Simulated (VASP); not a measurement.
OSZICAR of a VASP run on ZrSi₂ (atoms displaced from the space group 63 structure):

**OSZICAR**
```
       N       E                     dE             d eps       ncg     rms          rms(c)
DAV:   1     0.189899753105E+03    0.18990E+03   -0.15036E+04  3104   0.103E+03
DAV:   2    -0.269484568450E+02   -0.21685E+03   -0.21458E+03  3664   0.294E+02
DAV:   3    -0.435568016504E+02   -0.16608E+02   -0.16543E+02  5720   0.597E+01
DAV:   4    -0.440679742338E+02   -0.51117E+00   -0.51073E+00  3856   0.115E+01
DAV:   5    -0.440864408087E+02   -0.18467E-01   -0.18466E-01  4952   0.177E+00    0.236E+01
DAV:   6    -0.425792574353E+02    0.15072E+01   -0.66393E+00  3792   0.128E+01    0.974E+00
DAV:   7    -0.425253086265E+02    0.53949E-01   -0.60104E-01  4968   0.381E+00    0.305E+00
DAV:   8    -0.425129010192E+02    0.12408E-01   -0.70737E-02  3904   0.151E+00    0.651E-01
DAV:   9    -0.425125691493E+02    0.33187E-03   -0.84609E-03  4576   0.616E-01    0.237E-01
DAV:  10    -0.425125178403E+02    0.51309E-04   -0.16916E-03  4360   0.266E-01    0.123E-01
DAV:  11    -0.425125311123E+02   -0.13272E-04   -0.32069E-04  4248   0.135E-01    0.356E-02
DAV:  12    -0.425125347305E+02   -0.36182E-05   -0.65879E-05  4272   0.532E-02    0.167E-02
DAV:  13    -0.425125315511E+02    0.31793E-05   -0.64236E-06  3992   0.184E-02    0.538E-03
DAV:  14    -0.425125311605E+02    0.39062E-06   -0.75712E-07  2744   0.635E-03
   1 F= -.42512531E+02 E0= -.42511028E+02  d E =-.300725E-02
```

Problem. Which electronic solver shows in the log?

Solution. It is blocked Davidson (ALGO = Normal, or the opening steps of other solvers). The INCAR had ALGO = Normal.

Problem. Did the electronic loop converge?

Solution. The calculation finished and met its thresholds. It stopped with EDIFF = 1E-6, NELM = 100 (PBE GGA, plane waves, VASP's PBE PAW potentials (set 64)).

The structure comes from a computed database's ZrSi2 entry. The cell was not relaxed at this level, atoms are displaced from their ideal sites.
